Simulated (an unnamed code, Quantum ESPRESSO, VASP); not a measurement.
One structure in several programs: TiC (Fm-3m, 2 atoms in the cell)

Self-consistent single point.

```xyz
2
Lattice="0.0000 2.1780 2.1780 2.1780 0.0000 2.1780 2.1780 2.1780 0.0000" Properties=species:S:1:pos:R:3 pbc="T T T"
Ti     0.0000     0.0000     0.0000
C      2.1780     2.1780     2.1780
```

All programs got the same cell, k-point mesh and kind of occupations (in the unnamed code's words: kpoints.mp_grid.grid = 13 13 13; scf.occupations.method = gaussian; scf.occupations.width = 0.0147 Ry); potentials, basis and cutoffs are each program's usual ones.

```json
[
 {"code": "VASP", "model": "PBE, VASP's PBE PAW potentials (set 64)", "pressure (GPa)": "-5.25", "cutoff": "400 eV"},
 {"code": "Quantum ESPRESSO", "model": "PBE, SSSP 1.1.2 precision (PBE) pseudopotentials", "pressure (GPa)": "-3.94", "cutoff": "65 Ry"},
 {"code": "unnamed code", "model": "PBE, default PAW files", "pressure (GPa)": "-4.11", "cutoff": "default"}
]
```

The spread over the programs that give each value: pressure within 1.31 GPa.

The starting cell has typed, rounded lattice constants, without a prior relaxation at this level. Its lattice was rescaled by a random factor within 2.5 % of one. On the unnamed code's run: Spin polarisation is off. In the base run, with a pressure of about -4 GPa the cell is away from its equilibrium volume at this level.

Task: Why do the programs differ, and what cannot be compared?

Result: Differences of this kind can come from the potentials, where these differ, and from what each basis and cutoff leave unconverged. The zero of total energies and Fermi levels follows the potentials and each program's conventions, so they are not compared here. The unnamed code's pressure is given at a fixed set of plane waves, as the other plane-wave codes print theirs; with its correction for the finite basis it is -3.85 GPa (the shift of 0.27 GPa shows how far the cutoff is from converged). The smearing width is the same in all three programs (0.0147 Ry, or 0.2 eV), so it does not explain the differences. In the pressure, VASP (by 1.14) lies more than 1 GPa from the median of the plane-wave programs.

VASP's run is marked for a possible Pulay error in its stress at this cutoff; no cutoff test was made.

Left out of this page: ABINIT, GPAW, Elk, FLEUR and SIESTA (not drawn, or without a comparable value).

The unnamed code is a quantum-chemistry and plane-wave program.

Keys are those of the unnamed code.
